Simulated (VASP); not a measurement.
# NaLaTe2 (CuAu-ordered zincblende type (invented)) (P-4m2) in VASP: a series of runs

Runs on NaLaTe2 (CuAu-ordered zincblende type (invented)). Level: PBEsol. Tasks: single point, relaxation of the atoms.

All numbers are computed with VASP 6.6.1; they aren't measurements. Logs are shortened: lines on timing, memory, paths and dates and some standing lists are left out, and cuts for length are marked.

### Step 1. The cell of the first run

Symmetry: P-4m2, No. 115, tetragonal system. The conventional cell has a = 4.991 Å, b = 4.991 Å, c = 7.192 Å, α = 90.00°, β = 90.00°, γ = 90.00°. Na (site symmetry -4m2) has 4 Te at 3.09 Å within 4.1 Å. Within 4.0 Å of La (site symmetry -4m2) lie 4 Te at 3.06 Å. Within 4.0 Å of Te (site symmetry 2mm) lie 2 La at 3.06 Å and 2 Na at 3.09 Å.

### Step 2. Single point, PBEsol (strain zz of -0.005, then relaxed in part)

The input, INCAR:

```
ALGO = Normal
EDIFF = 1E-6
ENCUT = 520
GGA = PS
ISIF = 2
ISMEAR = 0
LASPH = T
LCHARG = F
LREAL = F
LWAVE = F
NBANDS = 23
NELM = 100
PREC = Accurate
SIGMA = 0.01
```

The input, KPOINTS:

```
k-points
0
Gamma
  4 4 4
```

The input, POSCAR:

```
NaLaTe2
1.0
    4.9909297190      0.0000000000      0.0000000000
    0.0000000000      4.9909297190      0.0000000000
    0.0000000000      0.0000000000      7.1923126464
Na La Te
1 1 2
Direct
    0.0000000000      0.0000000000      0.0000000000
    0.5000000000      0.5000000000      0.5000000000
    0.0000000000      0.5000000000      0.2535708910
    0.5000000000      0.0000000000      0.7464291090
```

Potentials or basis: VASP PAW PBE potentials, release 64 (Na_pv, La, Te).

Run with:

```
$ cat potpaw_PBE.64/Na_pv/POTCAR potpaw_PBE.64/La/POTCAR potpaw_PBE.64/Te/POTCAR > POTCAR
$ mpirun -np 1 vasp_std > vasp.out
```

OUTCAR:

```text
EDIFF = 1E-6
   ENCUT = 520
   GGA = PS
   ISIF = 2
   ISMEAR = 0
   LASPH = T
   LREAL = F
   NELM = 100
   PREC = Accurate

 ion  position               nearest neighbor table
   1  0.000  0.000  0.000-   3 3.09   4 3.09   3 3.09   4 3.09
   2  0.500  0.500  0.500-   3 3.06   4 3.06   4 3.06   3 3.06
   3  0.000  0.500  0.254-   2 3.06   2 3.06   1 3.09   1 3.09
   4  0.500  0.000  0.746-   2 3.06   2 3.06   1 3.09   1 3.09

  LATTYP: Found a simple tetragonal cell.
 ALAT       =     4.9909297190
 C/A-ratio  =     1.4410767234

  Lattice vectors:

 A1 = (   4.9909297190,   0.0000000000,   0.0000000000)
 A2 = (   0.0000000000,   4.9909297190,   0.0000000000)
 A3 = (   0.0000000000,   0.0000000000,   7.1923126464)

Analysis of symmetry for initial positions (statically):
=====================================================================
 Subroutine PRICEL returns:
 Original cell was already a primitive cell.

 Routine SETGRP: Setting up the symmetry group for a
 simple tetragonal supercell.

 Subroutine GETGRP returns: Found  8 space group operations
 (whereof  8 operations were pure point group operations)
 out of a pool of 16 trial point group operations.

The static configuration has the point symmetry D_2d.

Analysis of symmetry for dynamics (positions and initial velocities):
=====================================================================
 Subroutine PRICEL returns:
 Original cell was already a primitive cell.

 Routine SETGRP: Setting up the symmetry group for a
 simple tetragonal supercell.

 Subroutine GETGRP returns: Found  8 space group operations
 (whereof  8 operations were pure point group operations)
 out of a pool of 16 trial point group operations.

The dynamic configuration has the point symmetry D_2d.

 Subroutine INISYM returns: Found  8 space group operations
 (whereof  8 operations are pure point group operations),
 and found     1 'primitive' translations

----------------------------------------------------------------------------------------

                                     Primitive cell

  volume of cell :     179.1560

  direct lattice vectors                    reciprocal lattice vectors
     4.990929719  0.000000000  0.000000000     0.200363471  0.000000000  0.000000000
     0.000000000  4.990929719  0.000000000     0.000000000  0.200363471  0.000000000
     0.000000000  0.000000000  7.192312646     0.000000000  0.000000000  0.139037337

  length of vectors
     4.990929719  4.990929719  7.192312646     0.200363471  0.200363471  0.139037337

  position of ions in fractional coordinates (direct lattice)
     0.000000000  0.000000000  0.000000000
     0.500000000  0.500000000  0.500000000
     0.000000000  0.500000000  0.253570891
     0.500000000  0.000000000  0.746429109

  ion indices of the primitive-cell ions
   primitive index   ion index
                 1           1
                 2           2
                 3           3
                 4           4

----------------------------------------------------------------------------------------

 KPOINTS: k-points

Automatic generation of k-mesh.
 Grid dimensions read from file:
 generate k-points for:    4    4    4

 Generating k-lattice:

  Cartesian coordinates                     Fractional coordinates (reciprocal lattice)
     0.050090868  0.000000000  0.000000000     0.250000000  0.000000000  0.000000000
     0.000000000  0.050090868  0.000000000     0.000000000  0.250000000  0.000000000
     0.000000000  0.000000000  0.034759334     0.000000000  0.000000000  0.250000000

  Length of vectors
     0.050090868  0.050090868  0.034759334

  Shift w.r.t. Gamma in fractional coordinates (k-lattice)
     0.000000000  0.000000000  0.000000000

 Subroutine IBZKPT returns following result:
 ===========================================

 Found     18 irreducible k-points:

 Following reciprocal coordinates:
            Coordinates               Weight
  0.000000  0.000000  0.000000      1.000000
  0.250000  0.000000  0.000000      4.000000
  0.500000  0.000000  0.000000      2.000000
  0.250000  0.250000  0.000000      4.000000
  0.500000  0.250000  0.000000      4.000000
  0.500000  0.500000  0.000000      1.000000
[... 10 lines left out ...]
  0.500000  0.250000  0.500000      4.000000
  0.500000  0.500000  0.500000      1.000000
   k-points           NKPTS =     18   k-points in BZ     NKDIM =     18   number of bands    NBANDS=     23
   number of dos      NEDOS =    301   number of ions     NIONS =      4
   total plane-waves  NPLWV =  86400
   dimension x,y,z NGX =    40 NGY =   40 NGZ =   54
   dimension x,y,z NGXF=    80 NGYF=   80 NGZF=  108
   ions per type =               1   1   2
   NGX,Y,Z   is equivalent  to a cutoff of  13.32, 13.32, 12.48 a.u.
   NGXF,Y,Z  is equivalent  to a cutoff of  26.65, 26.65, 24.96 a.u.
 SYSTEM =  unknown system
   PREC   = accura    normal or accurate (medium, high low for compatibility)
   ISTART =      0    job   : 0-new  1-cont  2-samecut
   ICHARG =      2    charge: 1-file 2-atom 10-const
   ISPIN  =      1    spin polarized calculation?
   LNONCOLLINEAR =      F non collinear calculations
   LSORBIT =      F    spin-orbit coupling
   LASPH  =      T    aspherical Exc in radial PAW
   ENCUT  =  520.0 eV  38.22 Ry    6.18 a.u.   9.28  9.28 13.37*2*pi/ulx,y,z
   NELM   =    100;   NELMIN=  2; NELMDL= -5     # of ELM steps
   EDIFF  = 0.1E-05   stopping-criterion for ELM
   LREAL  =      F    real-space projection
   EDIFFG = 0.1E-04   stopping-criterion for IOM
   NSW    =      0    number of steps for IOM
   IBRION =     -1    ionic relax: 0-MD 1-quasi-New 2-CG
   NFREE  =      0    steps in history (QN), initial steepest desc. (CG)
   ISIF   =      2    stress and relaxation
   ISYM   =      2    0-nonsym 1-usesym 2-fastsym
   POTIM  = 0.5000    time-step for ionic-motion
   TEBEG  =    0.0;   TEEND  =   0.0 temperature during run
   PSTRESS=    0.0 pullay stress
   NELECT =      30.0000    total number of electrons
   NUPDOWN=      -1.0000    fix difference up-down
   EMIN   =  10.00;   EMAX   =-10.00  energy-range for DOS
   EFERMI =   0.00;   METHOD = LEGACY
   ISMEAR =     0;   SIGMA  =   0.01  broadening in eV -4-tet -1-fermi 0-gaus
   EFERMI_NEDOS =   21; number of points for ismear=-14 and -15
   IALGO  =     38    algorithm
   IMIX   =      4    mixing-type and parameters
     AMIX     =   0.40;   BMIX     =  1.00
     AMIX_MAG =   1.60;   BMIX_MAG =  1.00
  volume/ion in A,a.u.               =      44.79       302.25
  Fermi-wavevector in a.u.,A,eV,Ry     =   0.902343  1.705180 11.078163  0.814222
  Thomas-Fermi vector in A             =   2.025534
   LORBIT       =      0    0 simple, 1 ext, 2 COOP (PROOUT), +10 PAW based schemes
   GGA     = PS    functional components
   LHFCALC =     F    Hartree Fock is set to
   AEXX    =    0.0000 exact exchange contribution
   IVDW    =     0    specifies the selected vdW correction
   LEPSILON=     F    determine dielectric tensor
   LRPA    =     F    only Hartree local field effects (RPA)
 non-spin polarized calculation
 Gauss-broadening in eV      SIGMA  =   0.01
  energy-cutoff  :      520.00
  volume of cell :      179.16
 maximum number of plane-waves:      4858
 NGX is ok and might be reduce to    40
   NGX = 19   NGY = 19   NGZ = 27

 number of electron      29.9999988 magnetization

 Free energy of the ion-electron system (eV)
  ---------------------------------------------------
  ext. energy  EPLUGINS =         0.00000000
  ---------------------------------------------------
  free energy    TOTEN  =       -17.94936785 eV

  energy without entropy =      -17.94936785  energy(sigma->0) =      -17.94936785

 E-fermi :   1.6897     XC(G=0):  -7.4042

 val. band max:        1.5635074475   @ k =   0.0000   0.0000   0.5000
 cond. band min:       3.7335267526   @ k =   0.0000   0.0000   0.0000
 fundamental gap:      2.1700193051
 Fermi energy:         1.6897288118

 k-point     1 :       0.0000    0.0000    0.0000
  band No.  band energies     occupation
      1     -30.4907      2.00000
      2     -21.1562      2.00000
      3     -21.1562      2.00000
      4     -21.1501      2.00000
      5     -14.3069      2.00000
      6     -14.1868      2.00000
[... 15 lines left out ...]
     22       4.4167      0.00000
     23       4.5495      0.00000

 k-point     2 :       0.2500    0.0000    0.0000
  band No.  band energies     occupation
      1     -30.4894      2.00000
      2     -21.1569      2.00000
      3     -21.1562      2.00000
      4     -21.1499      2.00000
      5     -14.3022      2.00000
      6     -14.2389      2.00000
[... 15 lines left out ...]
     22       4.3916      0.00000
     23       4.5405      0.00000

 k-point     3 :       0.5000    0.0000    0.0000
  band No.  band energies     occupation
      1     -30.4881      2.00000
      2     -21.1576      2.00000
      3     -21.1562      2.00000
      4     -21.1498      2.00000
      5     -14.3109      2.00000
      6     -14.2763      2.00000
[... 15 lines left out ...]
     22       4.4026      0.00000
     23       4.8110      0.00000

 k-point     4 :       0.2500    0.2500    0.0000
  band No.  band energies     occupation
      1     -30.4881      2.00000
      2     -21.1569      2.00000
      3     -21.1569      2.00000
      4     -21.1498      2.00000
      5     -14.2980      2.00000
      6     -14.2475      2.00000
[... 15 lines left out ...]
     22       4.3908      0.00000
     23       4.4005      0.00000

 k-point     5 :       0.5000    0.2500    0.0000
  band No.  band energies     occupation
      1     -30.4868      2.00000
      2     -21.1575      2.00000
      3     -21.1568      2.00000
      4     -21.1497      2.00000
      5     -14.3077      2.00000
      6     -14.2778      2.00000
[... 278 lines left out ...]
 k-point    16 :       0.2500    0.2500    0.5000
  band No.  band energies     occupation
      1     -30.4881      2.00000
      2     -21.1569      2.00000
      3     -21.1569      2.00000
      4     -21.1498      2.00000
      5     -14.2986      2.00000
      6     -14.2474      2.00000
[... 15 lines left out ...]
     22       4.4186      0.00000
     23       4.4276      0.00000

 k-point    17 :       0.5000    0.2500    0.5000
  band No.  band energies     occupation
      1     -30.4867      2.00000
      2     -21.1575      2.00000
      3     -21.1568      2.00000
      4     -21.1497      2.00000
      5     -14.3075      2.00000
      6     -14.2782      2.00000
[... 15 lines left out ...]
     22       4.3771      0.00000
     23       4.5427      0.00000

 k-point    18 :       0.5000    0.5000    0.5000
  band No.  band energies     occupation
      1     -30.4854      2.00000
      2     -21.1575      2.00000
      3     -21.1575      2.00000
      4     -21.1495      2.00000
      5     -14.3044      2.00000
      6     -14.3044      2.00000
[... 15 lines left out ...]
     22       4.3890      0.00000
     23       4.3891      0.00000

------------------------ aborting loop because EDIFF is reached ----------------------------------------

  FORCE on cell =-STRESS in cart. coord.  units (eV):
  Direction    XX          YY          ZZ          XY          YZ          ZX
  --------------------------------------------------------------------------------------
  -------------------------------------------------------------------------------------
  Total        0.1099693      0.1099693      0.0942929      0.0000000      0.0000000     -0.0000000
  in kB        0.9834465      0.9834465      0.8432531      0.0000000      0.0000000     -0.0000000
  external PRESSURE =       0.9367154 kB  Pullay stress =       0.0000000 kB

 VOLUME and BASIS-vectors are now :
 -----------------------------------------------------------------------------
  energy-cutoff  :      520.00
  volume of cell :      179.16
      direct lattice vectors                 reciprocal lattice vectors
     4.990929719  0.000000000  0.000000000     0.200363471  0.000000000  0.000000000
     0.000000000  4.990929719  0.000000000     0.000000000  0.200363471  0.000000000
     0.000000000  0.000000000  7.192312646     0.000000000  0.000000000  0.139037337

 POSITION                                       TOTAL-FORCE (eV/Angst)
 -----------------------------------------------------------------------------------
      0.00000      0.00000      0.00000        -0.000000      0.000000      0.000000
      2.49546      2.49546      3.59616         0.000000     -0.000000      0.000000
      0.00000      2.49546      1.82376         0.000000      0.000000      0.002714
      2.49546      0.00000      5.36855         0.000000      0.000000     -0.002714
 -----------------------------------------------------------------------------------
    total drift:                                0.000000      0.000000     -0.000000

  FREE ENERGIE OF THE ION-ELECTRON SYSTEM (eV)
  ---------------------------------------------------
  free  energy   TOTEN  =       -17.9493678470 eV

  energy  without entropy=      -17.9493678470  energy(sigma->0) =      -17.94936785
```

Run time: 64 s. Hardware: 1 thread of AMD EPYC 9R45 (Zen 5), shared host; peak memory 0.31 GiB.

What came out:

- Free energy: -17.9494 eV
- Pressure: 0.1 GPa
- Band gap on the k mesh: 2.17 eV (least direct gap 2.33 eV)

Forces in eV/Å, atoms in the order of the input:
```
Na   0.000  0.000  0.000
La   0.000  0.000  0.000
Te   0.000  0.000  0.003
Te   0.000  0.000 -0.003
```

Caveat: the cell differs from its parent crystal (strain zz of -0.005, then relaxed in part); the PAW data sets were made with another functional, which shifts forces and pressure a little; spin-orbit coupling is left out, which moves the levels of the heavy elements. A k mesh can miss the band edges.

(Continued in part 2 of 2.)
